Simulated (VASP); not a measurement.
These are PBE GGA, VASP's PBE PAW potentials (set 64) (plane waves; VASP) values and carry that method's errors.

The input files of a VASP run:

**KPOINTS**
```
K-points
0
gamma
7 7 7
0 0 0
```

INCAR:
```
SYSTEM = ZrCu
PREC = Accurate
ENCUT = 400
EDIFF = 1E-6
NELM = 100
ALGO = Normal
LREAL = .FALSE.
LASPH = .TRUE.
ISMEAR = 1
SIGMA = 0.1
GGA = PE
LMAXMIX = 4
LWAVE = .FALSE.
LCHARG = .FALSE.
ISIF = 2
```

**POSCAR**
```
ZrCu
1
    3.2526600000     0.0000000000     0.0000000000
    0.0000000000     3.2526600000     0.0000000000
    0.0000000000     0.0000000000     3.2526600000
Zr Cu
1 1
Direct
  0.5000000000   0.5000000000   0.5000000000
  0.0000000000   0.0000000000   0.0000000000
```

POTCAR, in this order: Zr_sv Cu (PBE.64 set). Program: vasp_std.

The resulting files:

File OUTCAR:
```
 ion  position               nearest neighbor table
   1  0.500  0.500  0.500-   2 2.82   2 2.82   2 2.82   2 2.82   2 2.82   2 2.82   2 2.82   2 2.82
  LATTYP: Found a simple cubic cell.
 ALAT       =     3.2526600000
 Subroutine PRICEL returns:
 Original cell was already a primitive cell.
 Subroutine GETGRP returns: Found 48 space group operations
The static configuration has the point symmetry O_h .
The dynamic configuration has the point symmetry O_h .
 Subroutine INISYM returns: Found 48 space group operations
 Subroutine IBZKPT returns following result:
 Found     20 irreducible k-points:

 Following reciprocal coordinates:
            Coordinates               Weight
  0.000000  0.000000  0.000000      1.000000
  0.142857  0.000000  0.000000      6.000000
  0.285714  0.000000  0.000000      6.000000
  0.428571  0.000000  0.000000      6.000000
  0.142857  0.142857  0.000000     12.000000
  0.285714  0.142857  0.000000     24.000000
  0.428571  0.142857  0.000000     24.000000
  0.285714  0.285714  0.000000     12.000000
  0.428571  0.285714  0.000000     24.000000
  0.428571  0.428571  0.000000     12.000000
  0.142857  0.142857  0.142857      8.000000
  0.285714  0.142857  0.142857     24.000000
  0.428571  0.142857  0.142857     24.000000
  0.285714  0.285714  0.142857     24.000000
  0.428571  0.285714  0.142857     48.000000
  0.428571  0.428571  0.142857     24.000000
  0.285714  0.285714  0.285714      8.000000
  0.428571  0.285714  0.285714     24.000000
  0.428571  0.428571  0.285714     24.000000
  0.428571  0.428571  0.428571      8.000000
   k-points           NKPTS =     20   k-points in BZ     NKDIM =     20   number of bands    NBANDS=     15
   number of dos      NEDOS =    301   number of ions     NIONS =      2
   total plane-waves  NPLWV =  13824
   dimension x,y,z NGX =    24 NGY =   24 NGZ =   24
   dimension x,y,z NGXF=    48 NGYF=   48 NGZF=   48
...
```

### OSZICAR
```
       N       E                     dE             d eps       ncg     rms          rms(c)
DAV:   1     0.170614969501E+03    0.17061E+03   -0.10201E+04   616   0.162E+03
DAV:   2    -0.255379432808E+01   -0.17317E+03   -0.16928E+03   650   0.376E+02
DAV:   3    -0.138590151034E+02   -0.11305E+02   -0.11155E+02  1076   0.942E+01
DAV:   4    -0.142433110751E+02   -0.38430E+00   -0.38398E+00   726   0.141E+01
DAV:   5    -0.142740620439E+02   -0.30751E-01   -0.30747E-01  1003   0.366E+00    0.168E+01
DAV:   6    -0.154075386416E+02   -0.11335E+01   -0.45519E+01   600   0.164E+02    0.102E+01
DAV:   7    -0.125058261311E+02    0.29017E+01   -0.98435E+00   635   0.635E+01    0.338E+00
DAV:   8    -0.126930402745E+02   -0.18721E+00   -0.27083E+00  1067   0.308E+01    0.438E+00
DAV:   9    -0.124462366540E+02    0.24680E+00   -0.12274E+00   851   0.253E+01    0.633E-01
DAV:  10    -0.124551729145E+02   -0.89363E-02   -0.90651E-02   914   0.486E+00    0.734E-01
DAV:  11    -0.124518365158E+02    0.33364E-02   -0.21874E-02   707   0.327E+00    0.165E-01
DAV:  12    -0.124517540408E+02    0.82475E-04   -0.65127E-04   980   0.294E-01    0.117E-01
DAV:  13    -0.124516256136E+02    0.12843E-03   -0.19108E-04  1063   0.284E-01    0.590E-02
DAV:  14    -0.124515709462E+02    0.54667E-04   -0.17755E-04  1005   0.283E-01    0.686E-03
DAV:  15    -0.124515718054E+02   -0.85913E-06   -0.10397E-05   621   0.276E-02    0.840E-03
DAV:  16    -0.124515723799E+02   -0.57450E-06   -0.64189E-07   328   0.175E-02
   1 F= -.12451572E+02 E0= -.12450922E+02  d E =-.195179E-02
```

**OUTCAR**
```
------------------------ aborting loop because EDIFF is reached ----------------------------------------
  FORCE on cell =-STRESS in cart. coord.  units (eV):
  Direction    XX          YY          ZZ          XY          YZ          ZX
  --------------------------------------------------------------------------------------
  Total        0.5815262      0.5815262      0.5815262     -0.0000000     -0.0000000      0.0000000
  in kB       27.0747122     27.0747122     27.0747122     -0.0000000     -0.0000000      0.0000000
  external PRESSURE =      27.0747122 kB  Pullay stress =       0.0000000 kB
  volume of cell :       34.41
      direct lattice vectors                 reciprocal lattice vectors
     3.252660000  0.000000000  0.000000000     0.307440679  0.000000000  0.000000000
     0.000000000  3.252660000  0.000000000     0.000000000  0.307440679  0.000000000
     0.000000000  0.000000000  3.252660000     0.000000000  0.000000000  0.307440679
 POSITION                                       TOTAL-FORCE (eV/Angst)
 -----------------------------------------------------------------------------------
      1.62633      1.62633      1.62633         0.000000      0.000000      0.000000
      0.00000      0.00000      0.00000         0.000000      0.000000      0.000000
 -----------------------------------------------------------------------------------
    total drift:                                0.000000      0.000000     -0.000000
  FREE ENERGIE OF THE ION-ELECTRON SYSTEM (eV)
  ---------------------------------------------------
  free  energy   TOTEN  =       -12.4515723799 eV

  energy  without entropy=      -12.4496205901  energy(sigma->0) =      -12.45092178
```
(Selected blocks of OUTCAR.)

The structure comes from a computed database's ZrCu entry (Pm-3m); how it stands against other phases isn't given here. The cell was not relaxed at this level. The run is one of a series of settings (KPOINTS 7×7×7 Γ-centred mesh against the base run), some of them coarse on purpose. The electron count is odd and the run is not spin-polarised, which forces a metal.
